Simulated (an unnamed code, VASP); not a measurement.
**Cross-check of SnSeS (1T-SnSSe 4 layers, AA) between VASP and the unnamed code**

One calculation is typed for both programs; each brings its own data sets. How far apart do they land? The cell is taken from a series of runs on this material, whose earlier steps may have relaxed, scaled, displaced or heated it; both programs get it as it stands.

Program: the unnamed code. Level of theory: plane waves, with VASP 6.6.1 beside it; PBE with D3(BJ). Results are calculated unless marked as measured.

## Step 1: Set-up

The cell holds 12 atoms: 4 Se, 4 Sn and 4 S. Cell: a = 3.752 Å, b = 3.752 Å, c = 38.816 Å, α = 90.0°, β = 90.0°, γ = 120.0°. Vacuum lies along c.

## Step 2: VASP: single point, PBE with D3(BJ)

A single point takes one fixed geometry, so differences don't come from the geometry; what else differs is listed under the comparison.

Lines of VASP's logs that name or quote its potential files are left out.

File INCAR:

```
SYSTEM = SnSeS
PREC = Accurate
ENCUT = 400
EDIFF = 1E-06
NELM = 120
ISMEAR = -1
SIGMA = 0.02585
LREAL = .FALSE.
ALGO = Normal
GGA = PE
IVDW = 12
NBANDS = 64
LORBIT = 11
LWAVE = .FALSE.
LCHARG = .FALSE.
ISIF = 2
LDIPOL = .TRUE.
IDIPOL = 3
DIPOL = 0.5 0.5 0.501
LVHAR = .TRUE.
LASPH = .TRUE.
GGA_COMPAT = .FALSE.
EFERMI = MIDGAP
NELMDL = -8
KPAR = 2
```

File POSCAR:

```
SnSeS
1.0
    3.7521166235      0.0000000000      0.0000000000
   -1.8760583117      3.2494283139      0.0000000000
    0.0000000000      0.0000000000     38.8161293998
Se Sn S
4 4 4
Direct
    0.6666666667      0.3333333333      0.2318623763
    0.6666666667      0.3333333333      0.3842439729
    0.6666666667      0.3333333333      0.5366478664
    0.6666666667      0.3333333333      0.6888816065
    0.0000000000      1.0000000000      0.2735229835
    0.0000000000      1.0000000000      0.4258190023
    0.0000000000      1.0000000000      0.5782210293
    0.0000000000      1.0000000000      0.7305071698
    0.3333333334      0.6666666666      0.3111578233
    0.3333333334      0.6666666666      0.4634337640
    0.3333333334      0.6666666666      0.6158387223
    0.3333333334      0.6666666666      0.7681376237
```

File KPOINTS:

```
Automatic mesh
0
Gamma
12 12 1
0 0 0
```

PAW data sets: Se, Sn_d and S (PBE family, release 64).

Command:

```sh
> mpirun -np 2 vasp_std
```

Numbers of over 12 decimals in the logs are rounded to 6 here.

The log of the run:

```text
[banner, memory and clock lines left out]
running    2 mpi-ranks, on    1 nodes
 distrk:  each k-point on    1 cores,    2 groups
 distr:  one band on    1 cores,    1 groups

 POSCAR found type information on POSCAR SeSnS
 POSCAR found :  3 types and      12 ions
 LDA part: xc-table for (Slater+PW92), standard interpolation
 POSCAR, INCAR and KPOINTS ok, starting setup
 FFT: planning ... GRIDC
 FFT: planning ... GRID_SOFT
 FFT: planning ... GRID
 WAVECAR not read
 entering main loop
       N       E                     dE             d eps       ncg     rms          rms(c)
DAV:   1     0.970883338215E+03    0.97088E+03   -0.40601E+04  2592   0.141E+03
DAV:   2     0.101021029185E+03   -0.86986E+03   -0.84485E+03  2720   0.363E+02
DAV:   3    -0.420742789943E+02   -0.14310E+03   -0.13982E+03  2896   0.170E+02
DAV:   4    -0.509857951627E+02   -0.89115E+01   -0.88242E+01  2872   0.447E+01
DAV:   5    -0.513433823926E+02   -0.35759E+00   -0.35705E+00  3416   0.852E+00
DAV:   6    -0.513531053589E+02   -0.97230E-02   -0.97205E-02  3456   0.131E+00
DAV:   7    -0.513534320289E+02   -0.32667E-03   -0.32663E-03  3704   0.228E-01
DAV:   8    -0.513534385762E+02   -0.65474E-05   -0.65466E-05  3536   0.319E-02    0.136E+01
DAV:   9    -0.498297559700E+02    0.15237E+01   -0.27174E+00  3392   0.125E+01    0.934E+00
DAV:  10    -0.498694652601E+02   -0.39709E-01   -0.26222E+00  2936   0.671E+00    0.253E+00
DAV:  11    -0.498066833758E+02    0.62782E-01   -0.38038E-01  3000   0.454E+00    0.869E-01
DAV:  12    -0.498021431100E+02    0.45403E-02   -0.14340E-01  2920   0.164E+00    0.512E-01
DAV:  13    -0.498021298780E+02    0.13232E-04   -0.96950E-03  2960   0.484E-01    0.292E-01
DAV:  14    -0.498021578952E+02   -0.28017E-04   -0.21018E-03  3160   0.227E-01    0.165E-01
[...]
DAV:  19    -0.498024443252E+02   -0.20183E-04   -0.52531E-06  2568   0.112E-02    0.898E-03
DAV:  20    -0.498024540707E+02   -0.97456E-05   -0.18724E-06  2088   0.578E-03    0.479E-03
DAV:  21    -0.498024753244E+02   -0.21254E-04   -0.13094E-06  2032   0.355E-03    0.217E-03
DAV:  22    -0.498024982023E+02   -0.22878E-04   -0.12614E-06  2040   0.357E-03    0.227E-03
DAV:  23    -0.498025059471E+02   -0.77449E-05   -0.30385E-07  1752   0.150E-03    0.114E-03
DAV:  24    -0.498025172441E+02   -0.11297E-04   -0.73778E-07  1952   0.194E-03    0.138E-03
DAV:  25    -0.498025194144E+02   -0.21703E-05   -0.18259E-07  1760   0.118E-03    0.523E-04
DAV:  26    -0.498025203463E+02   -0.93190E-06   -0.59164E-08  1704   0.916E-04
   1 F= -.53633114E+02 E0= -.53633112E+02  d E =-.368677E-05
```

From OUTCAR (step 2):

```text
ion  position               nearest neighbor table
   1  0.667  0.333  0.232-   5 2.70   5 2.70   5 2.70
   2  0.667  0.333  0.384-   6 2.70   6 2.70   6 2.70
   3  0.667  0.333  0.537-   7 2.70   7 2.70   7 2.70
   4  0.667  0.333  0.689-   8 2.70   8 2.70   8 2.70
   5  0.000  0.000  0.274-   9 2.61   9 2.61   9 2.61   1 2.70   1 2.70   1 2.70
   6  0.000  0.000  0.426-  10 2.61  10 2.61  10 2.61   2 2.70   2 2.70   2 2.70
   7  0.000  0.000  0.578-  11 2.61  11 2.61  11 2.61   3 2.70   3 2.70   3 2.70
   8  0.000  0.000  0.731-  12 2.61  12 2.61  12 2.61   4 2.70   4 2.70   4 2.70
   9  0.333  0.667  0.311-   5 2.61   5 2.61   5 2.61
  10  0.333  0.667  0.463-   6 2.61   6 2.61   6 2.61
  11  0.333  0.667  0.616-   7 2.61   7 2.61   7 2.61
  12  0.333  0.667  0.768-   8 2.61   8 2.61   8 2.61

  LATTYP: Found a hexagonal cell.
 ALAT       =     3.7521166235
 C/A-ratio  =    10.3451287086

 Subroutine GETGRP returns: Found  6 space group operations
 (whereof  6 operations were pure point group operations)

The static configuration has the point symmetry C_3v.

 Found     19 irreducible k-points:

   k-points           NKPTS =     19   k-points in BZ     NKDIM =     19   number of bands    NBANDS=     64

   dimension x,y,z NGX =    24 NGY =   24 NGZ =  256
   dimension x,y,z NGXF=    48 NGYF=   48 NGZF=  512

   ENCUT  =  400.0 eV  29.40 Ry    5.42 a.u.   6.12  6.12 63.30*2*pi/ulx,y,z

   NELECT =     104.0000    total number of electrons

 k-points in reciprocal lattice and weights: Automatic mesh
   0.00000000  0.00000000  0.00000000       0.007
   0.08333333 -0.00000000  0.00000000       0.042
   0.16666667  0.00000000  0.00000000       0.042
   0.25000000 -0.00000000  0.00000000       0.042
   0.33333333 -0.00000000  0.00000000       0.042
   0.41666667 -0.00000000  0.00000000       0.042
   0.50000000 -0.00000000  0.00000000       0.021
   0.08333333  0.08333333  0.00000000       0.042
   0.16666667  0.08333333  0.00000000       0.083
[...]
0.33333333  0.25000000  0.00000000       0.083
   0.33333333  0.33333333  0.00000000       0.014

 dipolmoment           0.000000      0.000000      0.056405 electrons x Angstroem

 average (electrostatic) potential at core
       1 -57.2109       2 -57.0852       3 -56.9076       4 -56.7209       5-106.6504
       6-106.4826       7-106.3056       8-106.1282       9 -90.7023      10 -90.5354
      11 -90.3597      12 -90.1310

 E-fermi :   0.8477

 k-point     1 :       0.0000    0.0000    0.0000
  band No.  band energies     occupation
    ...
     48       0.2254      2.00000
     49       0.4001      2.00000
     50       0.4001      2.00000
     51       0.5970      1.99988
     52       0.5970      1.99988
     53       1.6353      0.00000
     54       2.1235      0.00000
     55       2.5531      0.00000
     56       2.9373      0.00000
     57       3.3993      0.00000
    ...

 k-point     2 :       0.0833   -0.0000    0.0000
  band No.  band energies     occupation
    ...
     48       0.1140      2.00000
     49       0.2139      2.00000
     50       0.3436      2.00000
     51       0.3882      2.00000
     52       0.5929      1.99990
     53       2.0907      0.00000
     54       2.4467      0.00000
     55       2.7135      0.00000
     56       2.9899      0.00000
     57       3.8256      0.00000
    ...

 k-point     3 :       0.1667    0.0000    0.0000
  band No.  band energies     occupation
    ...
     48      -0.0164      2.00000
     49       0.1495      2.00000
     50       0.3004      2.00000
     51       0.3250      2.00000
     52       0.5457      1.99998
     53       2.3518      0.00000
     54       2.5755      0.00000
     55       2.7760      0.00000
     56       3.0254      0.00000
     57       4.1608      0.00000
    ...

 Edisp (eV)   -3.83059

  Total      -0.09806    -0.09806    -0.03874    -0.00000     0.00000    -0.00000
  in kB      -0.33199    -0.33199    -0.13116    -0.00000     0.00000    -0.00000
  external pressure =       -0.27 kB  Pullay stress =        0.00 kB

  energy-cutoff  :      400.00
  volume of cell :      473.26
      direct lattice vectors                 reciprocal lattice vectors
     3.752116624  0.000000000  0.000000000     0.266516236  0.153873221  0.000000000
    -1.876058312  3.249428314  0.000000000     0.000000000  0.307746441  0.000000000
     0.000000000  0.000000000 38.816129400     0.000000000  0.000000000  0.025762486

 POSITION                                       TOTAL-FORCE (eV/Angst)
 -----------------------------------------------------------------------------------
      1.87606      1.08314      9.00000        -0.000000     -0.000000     -0.012230
      1.87606      1.08314     14.91486        -0.000000     -0.000000     -0.012932
      1.87606      1.08314     20.83059         0.000000      0.000000     -0.013040
      1.87606      1.08314     26.73972         0.000000     -0.000000     -0.010038
      0.00000      0.00000     10.61710         0.000000     -0.000000      0.014136
      0.00000      0.00000     16.52865        -0.000000     -0.000000      0.016924
      0.00000      0.00000     22.44430         0.000000     -0.000000      0.017092
      0.00000      0.00000     28.35546         0.000000      0.000000      0.012598
      0.00000      2.16629     12.07794         0.000000      0.000000     -0.003164
      0.00000      2.16629     17.98870        -0.000000      0.000000     -0.003939
      0.00000      2.16629     23.90448         0.000000      0.000000     -0.004201
      0.00000      2.16629     29.81613        -0.000000     -0.000000     -0.001205
 -----------------------------------------------------------------------------------
    total drift:                               -0.000002     -0.000001     -0.001793

  FREE ENERGIE OF THE ION-ELECTRON SYSTEM (eV)
  ---------------------------------------------------
  free  energy   TOTEN  =       -53.6331138017 eV

  energy  without entropy=      -53.6331101149  energy(sigma->0) =      -53.63311196

 vacuum level on the upper side and lower side of the slab         6.956         6.117

 total charge
# of ion       s       p       d       tot
------------------------------------------
    1        1.483   2.321   0.027   3.832
    2        1.487   2.317   0.029   3.833
    3        1.487   2.317   0.029   3.833
    4        1.487   2.317   0.029   3.833
    5        1.043   1.012  10.113  12.168
    6        1.045   1.014  10.113  12.172
    7        1.045   1.014  10.113  12.172
    8        1.041   1.012  10.113  12.166
    9        1.368   2.314   0.000   3.682
   10        1.368   2.314   0.000   3.682
   11        1.368   2.314   0.000   3.682
   12        1.364   2.317   0.000   3.681
--------------------------------------------------
tot         15.587  22.583  40.565  78.735

[... 3 further parts left out ...]
```

[end of part 1 of 2]

[Lines on the potential files, build, host, timing and source positions are cut from VASP's logs without a mark.]

[Logs are printed without paths, hosts, clocks, repeated set-up lines and the standing remarks that a program may print on its own settings, such as how far it seeks lower states.]

[Hosts, paths, dates, database ids (printed as entryN), source tags and the programs' standing remarks are cut or masked in the printed files.]

[VASP runs that did not converge can be left out without a line of their own.]
